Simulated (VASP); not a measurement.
Computed with PBE GGA, VASP's PBE PAW potentials (set 64) (plane waves; VASP 6.6.1).

VASP ran on this input.

POSCAR:
```
TlCl
3.8932630
  0.9999999405   0.0000000000   0.0000000000
  0.0000000000   1.0299999387   0.0000000000
  0.0000000000   0.0000000000   0.9999999405
Tl Cl
1 1
direct
  0.0000000000   0.0000000000   0.0000000000
  0.5000000000   0.5000000000   0.5000000000
```

INCAR:
```
# general
SYSTEM =TlCl
PREC   =Accurate
ENCUT  =480
LREAL  =.False.
LASPH  =.True.

# electronic loop
EDIFF  =1E-7
NELM   =100
ALGO   =Normal
LMAXMIX=4

# smearing
ISMEAR =0
SIGMA  =0.05

# functional
GGA    =PE

# ions
ISIF   =2

# output
LWAVE  =.False.
LCHARG =.False.
```

### KPOINTS
```
Automatic
0
G
  6 6 6
0 0 0
```

POTCAR, in this order: Tl_d Cl (PBE.64 set). Program: vasp_std.

Question: What will the output report for the number of irreducible k-points (NKPTS), number of bands (NBANDS), largest plane-wave count, number of space-group operations, FFT grid (NGX, NGY, NGZ)?

Answer: 
The number of irreducible k-points (NKPTS) is 40, the number of bands (NBANDS) is 14 and the largest plane-wave count comes out as 1470. The number of space-group operations is 16 and the FFT grid (NGX, NGY, NGZ) is 28 × 30 × 28.

The compound is TlCl in the CsCl type structure. This cell was strained or had an atom moved on purpose.
